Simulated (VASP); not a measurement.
# Na2PbI2Cl2 (I4/mmm) in VASP: single point with r2SCAN

Aim: the single point of Na2PbI2Cl2 with r2SCAN.

All numbers are computed with VASP 6.6.1; they aren't measurements. Logs are shortened: lines on timing, memory, paths and dates and some standing lists are left out, and cuts for length are marked.

**1. The cell of the first run**

Symmetry: I4/mmm, No. 139, tetragonal system. Conventional cell: a = 5.588 Å, b = 5.588 Å, c = 17.082 Å, α = 90.00°, β = 90.00°, γ = 90.00°. Na (site symmetry 4mm) has 5 I at 3.07 to 4.04 Å and 4 Cl at 3.62 Å within 4.1 Å. Pb (site symmetry 4/mmm) has 4 Cl at 2.79 Å and 2 I at 3.16 Å within 3.7 Å. I (site symmetry 4mm) has 5 Na at 3.07 to 4.04 Å and 1 Pb at 3.16 Å and 4 Cl at 4.22 Å within 4.3 Å. Cl (site symmetry mmm) has 2 Pb at 2.79 Å and 4 Na at 3.62 Å within 3.7 Å.

**2. Single point, r2SCAN**

File POSCAR:

```
Na2PbI2Cl2
1.0
    5.5882845890      0.0000000000      0.0000000000
    0.0000000000      5.5882845890      0.0000000000
    2.7941422950      2.7941422950      8.5407594890
Na Pb I Cl
2 1 2 2
Direct
    0.6349993717      0.6349993717      0.7300012566
    0.3650006283      0.3650006283      0.2699987434
    0.0000000000      0.0000000000      0.0000000000
    0.8148322237      0.8148322237      0.3703355526
    0.1851677763      0.1851677763      0.6296644474
    0.0000000000      0.5000000000      0.0000000000
    0.5000000000      0.0000000000      0.0000000000
```

File INCAR.step1:

```
ALGO     = Normal         # electronic algorithm
EDIFF    = 1E-4           # SCF threshold, eV
ENCUT    = 520            # plane-wave cutoff, eV
GGA      = PE             # functional
ISMEAR   = 0              # smearing method
LASPH    = True           # aspherical terms in the spheres
LCHARG   = False          # write CHGCAR
LREAL    = False          # projectors in reciprocal space
LWAVE    = True           # write WAVECAR
NBANDS   = 37             # bands
NELM     = 60             # most SCF steps
PREC     = Accurate       # precision mode
SIGMA    = 0.01           # smearing width, eV
```

File INCAR.step2:

```
ALGO     = Normal         # electronic algorithm
EDIFF    = 1E-6           # SCF threshold, eV
ENCUT    = 520            # plane-wave cutoff, eV
ISIF     = 2              # what is computed and relaxed
ISMEAR   = 0              # smearing method
ISTART   = 1            
LASPH    = True           # aspherical terms in the spheres
LCHARG   = False          # write CHGCAR
LMIXTAU  = True         
LREAL    = False          # projectors in reciprocal space
LWAVE    = False          # write WAVECAR
METAGGA  = R2SCAN         # meta-GGA
NBANDS   = 37             # bands
NELM     = 60             # most SCF steps
PREC     = Accurate       # precision mode
SIGMA    = 0.01           # smearing width, eV
```

File KPOINTS:

```
k-points
0
Gamma
  4 4 4
```

Potentials or basis: VASP PAW PBE potentials, release 64 (Na_pv, Pb_d, I, Cl).

The run is started by

```console
$ cat potpaw_PBE.64/Na_pv/POTCAR potpaw_PBE.64/Pb_d/POTCAR potpaw_PBE.64/I/POTCAR potpaw_PBE.64/Cl/POTCAR > POTCAR
$ cp INCAR.step1 INCAR
$ mpirun -np 1 vasp_std > vasp.out
$ cp INCAR.step2 INCAR
$ mpirun -np 1 vasp_std > vasp.out
```

OUTCAR:

```text
EDIFF = 1E-6
   ENCUT = 520
   ISIF = 2
   ISMEAR = 0
   ISTART = 1
   LASPH = True
   LREAL = False
   METAGGA = R2SCAN
   NELM = 60
   PREC = Accurate

 ion  position               nearest neighbor table
   1  0.635  0.635  0.730-   4 3.07
   2  0.365  0.365  0.270-   5 3.07
   3  0.000  0.000  0.000-   6 2.79   7 2.79   6 2.79   7 2.79   4 3.16   5 3.16
   4  0.815  0.815  0.370-   1 3.07   3 3.16
   5  0.185  0.185  0.630-   2 3.07   3 3.16
   6  0.000  0.500  0.000-   3 2.79   3 2.79
   7  0.500  0.000  0.000-   3 2.79   3 2.79

  LATTYP: Found a body centered tetragonal cell.
 ALAT       =     5.5882845890
 C/A-ratio  =     3.0566659063

  Lattice vectors:

 A1 = (   2.7941422940,  -2.7941422950,  -8.5407594890)
 A2 = (  -2.7941422950,   2.7941422940,  -8.5407594890)
 A3 = (   2.7941422950,   2.7941422950,   8.5407594890)

Analysis of symmetry for initial positions (statically):
=====================================================================
 Subroutine PRICEL returns:
 Original cell was already a primitive cell.

 Routine SETGRP: Setting up the symmetry group for a
 body centered tetragonal supercell.

 Subroutine GETGRP returns: Found 16 space group operations
 (whereof 16 operations were pure point group operations)
 out of a pool of 16 trial point group operations.

The static configuration has the point symmetry D_4h.

Analysis of symmetry for dynamics (positions and initial velocities):
=====================================================================
 Subroutine PRICEL returns:
 Original cell was already a primitive cell.

 Routine SETGRP: Setting up the symmetry group for a
 body centered tetragonal supercell.

 Subroutine GETGRP returns: Found 16 space group operations
 (whereof 16 operations were pure point group operations)
 out of a pool of 16 trial point group operations.

The dynamic configuration has the point symmetry D_4h.

 Subroutine INISYM returns: Found 16 space group operations
 (whereof 16 operations are pure point group operations),
 and found     1 'primitive' translations

----------------------------------------------------------------------------------------

                                     Primitive cell

  volume of cell :     266.7187

  direct lattice vectors                    reciprocal lattice vectors
     5.588284589  0.000000000  0.000000000     0.178945790  0.000000000 -0.058542803
     0.000000000  5.588284589  0.000000000     0.000000000  0.178945790 -0.058542803
     2.794142295  2.794142295  8.540759489     0.000000000  0.000000000  0.117085606

  length of vectors
     5.588284589  5.588284589  9.410581012     0.188278665  0.188278665  0.117085606

  position of ions in fractional coordinates (direct lattice)
     0.634999372  0.634999372  0.730001257
     0.365000628  0.365000628  0.269998743
     0.000000000  0.000000000  0.000000000
     0.814832224  0.814832224  0.370335553
     0.185167776  0.185167776  0.629664447
     0.000000000  0.500000000  0.000000000
     0.500000000  0.000000000  0.000000000

  ion indices of the primitive-cell ions
   primitive index   ion index
                 1           1
                 2           2
                 3           3
                 4           4
                 5           5
                 6           6
                 7           7

----------------------------------------------------------------------------------------

 KPOINTS: k-points

Automatic generation of k-mesh.
 Grid dimensions read from file:
 generate k-points for:    4    4    4

 Generating k-lattice:

  Cartesian coordinates                     Fractional coordinates (reciprocal lattice)
     0.044736447  0.000000000 -0.014635701     0.250000000  0.000000000  0.000000000
     0.000000000  0.044736447 -0.014635701     0.000000000  0.250000000  0.000000000
     0.000000000  0.000000000  0.029271401     0.000000000  0.000000000  0.250000000

  Length of vectors
     0.047069666  0.047069666  0.029271401

  Shift w.r.t. Gamma in fractional coordinates (k-lattice)
     0.000000000  0.000000000  0.000000000

 Subroutine IBZKPT returns following result:
 ===========================================

 Found     13 irreducible k-points:

 Following reciprocal coordinates:
            Coordinates               Weight
  0.000000  0.000000  0.000000      1.000000
  0.250000  0.000000  0.000000      8.000000
  0.500000  0.000000  0.000000      4.000000
  0.250000  0.250000  0.000000      8.000000
  0.500000  0.250000  0.000000     16.000000
 -0.250000  0.250000  0.000000      4.000000
  0.500000  0.500000  0.000000      2.000000
  0.000000  0.000000  0.250000      2.000000
  0.500000  0.000000  0.250000      4.000000
 -0.250000  0.000000  0.250000      8.000000
  0.500000  0.500000  0.250000      2.000000
 -0.250000 -0.250000  0.250000      4.000000
  0.000000  0.000000  0.500000      1.000000
   k-points           NKPTS =     13   k-points in BZ     NKDIM =     13   number of bands    NBANDS=     37
   number of dos      NEDOS =    301   number of ions     NIONS =      7
   total plane-waves  NPLWV = 123480
   dimension x,y,z NGX =    42 NGY =   42 NGZ =   70
   dimension x,y,z NGXF=    84 NGYF=   84 NGZF=  140
   ions per type =               2   1   2   2
   NGX,Y,Z   is equivalent  to a cutoff of  12.49, 12.49, 12.37 a.u.
   NGXF,Y,Z  is equivalent  to a cutoff of  24.99, 24.99, 24.73 a.u.
 SYSTEM =  unknown system
   PREC   = accura    normal or accurate (medium, high low for compatibility)
   ISTART =      1    job   : 0-new  1-cont  2-samecut
   ICHARG =      0    charge: 1-file 2-atom 10-const
   ISPIN  =      1    spin polarized calculation?
   LNONCOLLINEAR =      F non collinear calculations
   LSORBIT =      F    spin-orbit coupling
   LASPH  =      T    aspherical Exc in radial PAW
   ENCUT  =  520.0 eV  38.22 Ry    6.18 a.u.  10.39 10.39 17.50*2*pi/ulx,y,z
   NELM   =     60;   NELMIN=  2; NELMDL=  0     # of ELM steps
   EDIFF  = 0.1E-05   stopping-criterion for ELM
   LREAL  =      F    real-space projection
   EDIFFG = 0.1E-04   stopping-criterion for IOM
   NSW    =      0    number of steps for IOM
   IBRION =     -1    ionic relax: 0-MD 1-quasi-New 2-CG
   NFREE  =      0    steps in history (QN), initial steepest desc. (CG)
   ISIF   =      2    stress and relaxation
   ISYM   =      2    0-nonsym 1-usesym 2-fastsym
   POTIM  = 0.5000    time-step for ionic-motion
   TEBEG  =    0.0;   TEEND  =   0.0 temperature during run
   PSTRESS=    0.0 pullay stress
   NELECT =      56.0000    total number of electrons
   NUPDOWN=      -1.0000    fix difference up-down
   EMIN   =  10.00;   EMAX   =-10.00  energy-range for DOS
   EFERMI =   0.00;   METHOD = LEGACY
   ISMEAR =     0;   SIGMA  =   0.01  broadening in eV -4-tet -1-fermi 0-gaus
   EFERMI_NEDOS =   21; number of points for ismear=-14 and -15
   IALGO  =     38    algorithm
   IMIX   =      4    mixing-type and parameters
     AMIX     =   0.40;   BMIX     =  1.00
     AMIX_MAG =   1.60;   BMIX_MAG =  1.00
  volume/ion in A,a.u.               =      38.10       257.13
  Fermi-wavevector in a.u.,A,eV,Ry     =   0.973015  1.838732 12.881435  0.946759
  Thomas-Fermi vector in A             =   2.103361
   LORBIT       =      0    0 simple, 1 ext, 2 COOP (PROOUT), +10 PAW based schemes
   METAGGA = R2SCAN    functional components
   LHFCALC =     F    Hartree Fock is set to
   AEXX    =    0.0000 exact exchange contribution
   IVDW    =     0    specifies the selected vdW correction
   LEPSILON=     F    determine dielectric tensor
   LRPA    =     F    only Hartree local field effects (RPA)
 non-spin polarized calculation
 Gauss-broadening in eV      SIGMA  =   0.01
  energy-cutoff  :      520.00
  volume of cell :      266.72
 maximum number of plane-waves:      7223
 NGX is ok and might be reduce to    42
   NGX = 21   NGY = 21   NGZ = 35

 number of electron      56.0000012 magnetization

 Free energy of the ion-electron system (eV)
  ---------------------------------------------------
  ext. energy  EPLUGINS =         0.00000000
  ---------------------------------------------------
  free energy    TOTEN  =      -133.55049426 eV

  energy without entropy =     -133.55049426  energy(sigma->0) =     -133.55049426

 E-fermi :   0.6549     XC(G=0):  -7.5600

 val. band max:        0.5962505799   @ k =   0.5000   0.5000   0.0000
 cond. band min:       3.5005725953   @ k =   0.5000   0.5000   0.0000
 fundamental gap:      2.9043220154
 Fermi energy:         0.6548644387

 k-point     1 :       0.0000    0.0000    0.0000
  band No.  band energies     occupation
      1     -24.2549      2.00000
      2     -24.2549      2.00000
      3     -24.2548      2.00000
      4     -24.2547      2.00000
      5     -24.2469      2.00000
      6     -24.2460      2.00000
[... 29 lines left out ...]
     36       7.6354      0.00000
     37       7.6355      0.00000

 k-point     2 :       0.2500    0.0000    0.0000
  band No.  band energies     occupation
      1     -24.2549      2.00000
      2     -24.2549      2.00000
      3     -24.2548      2.00000
      4     -24.2547      2.00000
      5     -24.2468      2.00000
      6     -24.2461      2.00000
[... 29 lines left out ...]
     36       7.4062      0.00000
     37       7.5902      0.00000

 k-point     3 :       0.5000    0.0000    0.0000
  band No.  band energies     occupation
      1     -24.2550      2.00000
      2     -24.2549      2.00000
      3     -24.2548      2.00000
      4     -24.2547      2.00000
      5     -24.2468      2.00000
      6     -24.2461      2.00000
[... 29 lines left out ...]
     36       7.3318      0.00000
     37       7.3599      0.00000
[... 321 lines left out ...]
 k-point    12 :      -0.2500   -0.2500    0.2500
  band No.  band energies     occupation
      1     -24.2550      2.00000
      2     -24.2549      2.00000
      3     -24.2548      2.00000
      4     -24.2548      2.00000
      5     -24.2467      2.00000
      6     -24.2462      2.00000
[... 29 lines left out ...]
     36       7.2851      0.00000
     37       7.5571      0.00000

 k-point    13 :       0.0000    0.0000    0.5000
  band No.  band energies     occupation
      1     -24.2549      2.00000
      2     -24.2548      2.00000
      3     -24.2548      2.00000
      4     -24.2547      2.00000
      5     -24.2467      2.00000
      6     -24.2462      2.00000
[... 29 lines left out ...]
     36       7.2873      0.00000
     37       7.2875      0.00000

------------------------ aborting loop because EDIFF is reached ----------------------------------------

  FORCE on cell =-STRESS in cart. coord.  units (eV):
  Direction    XX          YY          ZZ          XY          YZ          ZX
  --------------------------------------------------------------------------------------
  -------------------------------------------------------------------------------------
  Total       -0.0040077     -0.0040077     -0.1740887      0.0000000     -0.0000000     -0.0000000
  in kB       -0.0240740     -0.0240740     -1.0457492      0.0000000     -0.0000000     -0.0000000
  external PRESSURE =      -0.3646324 kB  Pullay stress =       0.0000000 kB

 VOLUME and BASIS-vectors are now :
 -----------------------------------------------------------------------------
  energy-cutoff  :      520.00
  volume of cell :      266.72
      direct lattice vectors                 reciprocal lattice vectors
     5.588284589  0.000000000  0.000000000     0.178945790  0.000000000 -0.058542803
     0.000000000  5.588284589  0.000000000     0.000000000  0.178945790 -0.058542803
     2.794142295  2.794142295  8.540759489     0.000000000  0.000000000  0.117085606

 POSITION                                       TOTAL-FORCE (eV/Angst)
 -----------------------------------------------------------------------------------
      5.58828      5.58828      6.23477        -0.000000     -0.000000     -0.023396
      2.79414      2.79414      2.30599         0.000000      0.000000      0.023396
      0.00000      0.00000      0.00000        -0.000000      0.000000      0.000000
      5.58828      5.58828      3.16295        -0.000000     -0.000000     -0.013039
      2.79414      2.79414      5.37781         0.000000      0.000000      0.013039
      0.00000      2.79414      0.00000        -0.000000      0.000000      0.000000
      2.79414      0.00000      0.00000        -0.000000      0.000000      0.000000
 -----------------------------------------------------------------------------------
    total drift:                               -0.000000     -0.000000      0.000000

  FREE ENERGIE OF THE ION-ELECTRON SYSTEM (eV)
  ---------------------------------------------------
  free  energy   TOTEN  =      -133.5504942561 eV

  energy  without entropy=     -133.5504942561  energy(sigma->0) =     -133.55049426
```

Run time: 7.8 min. Hardware: 1 thread of AMD EPYC 7R13 (Zen 3), shared host; peak memory 0.44 GiB.

What came out:

* Free energy: -133.5505 eV
* Pressure: 0.0 GPa
* Largest force: 0.023 eV/Å
* Band gap on the k mesh: 2.90 eV

Forces on the atoms (eV/Å):
```
Na   0.000  0.000 -0.023
Na   0.000  0.000  0.023
Pb   0.000  0.000  0.000
I    0.000  0.000 -0.013
I    0.000  0.000  0.013
Cl   0.000  0.000  0.000
Cl   0.000  0.000  0.000
```

Caveat: the PAW data sets were made with another functional, which shifts forces and pressure a little; spin-orbit coupling is left out, which moves the levels of the heavy elements. A k mesh can miss the band edges.
